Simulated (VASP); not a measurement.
Calculation: PBEsol GGA, VASP's PBE PAW potentials (set 64) (plane waves; VASP).

VASP input:

### INCAR
```
# general
SYSTEM  = FeO
PREC    = Accurate
ENCUT   = 520
LREAL   = .FALSE.
LASPH   = .TRUE.

# electronic loop
EDIFF   = 1E-6
NELM    = 100
ALGO    = Normal
LMAXMIX = 4

# smearing
ISMEAR  = 1
SIGMA   = 0.1

# functional
GGA     = PS

# spin
ISPIN   = 2
MAGMOM  = 4.0 -4.0 2*0.0

# ions
IBRION  = 2
NSW     = 60
ISIF    = 3
EDIFFG  = -0.02

# output
LWAVE   = .FALSE.
LCHARG  = .FALSE.
LORBIT  = 10
```

KPOINTS:
```
K-points
0
Gamma
  11 11 11
0 0 0
```

File POSCAR:
```
FeO
1
    4.4524030723     2.4698917448     2.4698917448
    2.4698917448     4.4524030723     2.4698917448
    2.4698917448     2.4698917448     4.4524030723
Fe O
2 2
Direct
  0.0000000000   0.0000000000   0.0000000000
  0.5000000000   0.5000000000   0.5000000000
  0.2500000000   0.2500000000   0.2500000000
  0.7500000000   0.7500000000   0.7500000000
```

POTCAR, in this order: Fe O (PBE.64 set). Program: vasp_std.

Output

File OSZICAR:
```
       N       E                     dE             d eps       ncg     rms          rms(c)
DAV:   1     0.252923224444E+03    0.25292E+03   -0.14041E+04 10632   0.192E+03
DAV:   2     0.324980961202E+01   -0.24967E+03   -0.24128E+03 10554   0.408E+02
DAV:   3    -0.351178585582E+02   -0.38368E+02   -0.36587E+02 15590   0.168E+02
DAV:   4    -0.369319641584E+02   -0.18141E+01   -0.17632E+01 14076   0.365E+01
DAV:   5    -0.369730808271E+02   -0.41117E-01   -0.40989E-01 14938   0.489E+00    0.229E+01
DAV:   6    -0.330961693080E+02    0.38769E+01   -0.60245E+01 16466   0.110E+02    0.245E+01
DAV:   7    -0.318671855517E+02    0.12290E+01   -0.93529E+00 16188   0.678E+01    0.129E+01
DAV:   8    -0.319342656988E+02   -0.67080E-01   -0.13325E+00 11506   0.968E+00    0.774E+00
DAV:   9    -0.318792059363E+02    0.55060E-01   -0.20577E-01 17572   0.107E+01    0.143E+00
DAV:  10    -0.318837293438E+02   -0.45234E-02   -0.58817E-02 13944   0.529E+00    0.410E-01
DAV:  11    -0.318826969020E+02    0.10324E-02   -0.13466E-02 16122   0.192E+00    0.983E-02
DAV:  12    -0.318827689132E+02   -0.72011E-04   -0.92398E-04 10986   0.305E-01    0.688E-02
DAV:  13    -0.318827563861E+02    0.12527E-04   -0.21695E-04 14730   0.195E-01    0.305E-02
DAV:  14    -0.318827562225E+02    0.16359E-06   -0.13950E-05 12528   0.769E-02    0.891E-03
DAV:  15    -0.318827561507E+02    0.71839E-07   -0.19406E-06  5440   0.168E-02
   1 F= -.31882756E+02 E0= -.31882199E+02  d E =-.318828E+02  mag=     0.0000
```

OUTCAR:
```
------------------------ aborting loop because EDIFF is reached ----------------------------------------
  FORCE on cell =-STRESS in cart. coord.  units (eV):
  Direction    XX          YY          ZZ          XY          YZ          ZX
  --------------------------------------------------------------------------------------
  Total        0.0759279      0.0759279      0.0759279      0.0434683      0.0434683      0.0434683
  in kB        3.2954445      3.2954445      3.2954445      1.8866222      1.8866222      1.8866222
  external PRESSURE =       3.2954445 kB  Pullay stress =       0.0000000 kB
  volume of cell :       36.91
      direct lattice vectors                 reciprocal lattice vectors
     4.452403072  2.469891745  2.469891745     0.371764318 -0.132646419 -0.132646419
     2.469891745  4.452403072  2.469891745    -0.132646419  0.371764318 -0.132646419
     2.469891745  2.469891745  4.452403072    -0.132646419 -0.132646419  0.371764318
 POSITION                                       TOTAL-FORCE (eV/Angst)
 -----------------------------------------------------------------------------------
      0.00000      0.00000      0.00000        -0.000000     -0.000000      0.000000
      4.69609      4.69609      4.69609        -0.000000     -0.000000     -0.000000
      2.34805      2.34805      2.34805         0.000000      0.000000      0.000000
      7.04414      7.04414      7.04414         0.000000     -0.000000     -0.000000
 -----------------------------------------------------------------------------------
    total drift:                                0.000000     -0.000000     -0.000000
  FREE ENERGIE OF THE ION-ELECTRON SYSTEM (eV)
  ---------------------------------------------------
  free  energy   TOTEN  =       -31.8827561507 eV

  energy  without entropy=      -31.8810859105  energy(sigma->0) =      -31.88219940

 total charge

# of ion       s       p       d       tot
------------------------------------------
    1        0.318   0.414   6.180   6.912
    2        0.318   0.414   6.180   6.912
    3        1.560   3.422   0.000   4.982
    4        1.560   3.422   0.000   4.982
--------------------------------------------------
tot          3.756   7.672  12.360  23.787

 magnetization (x)

# of ion       s       p       d       tot
------------------------------------------
    1       -0.001  -0.009   3.341   3.330
    2        0.001   0.009  -3.341  -3.330
    3        0.000   0.000   0.000   0.000
    4        0.000   0.000   0.000   0.000
--------------------------------------------------
tot          0.000   0.000   0.000   0.000

 reached required accuracy - stopping structural energy minimisation
```
(Selected blocks of OUTCAR.)

The compound is FeO in the rock salt, AFM-II order structure. It was relaxed first, which changed the volume by -9 %. The start is the result of an earlier pass.
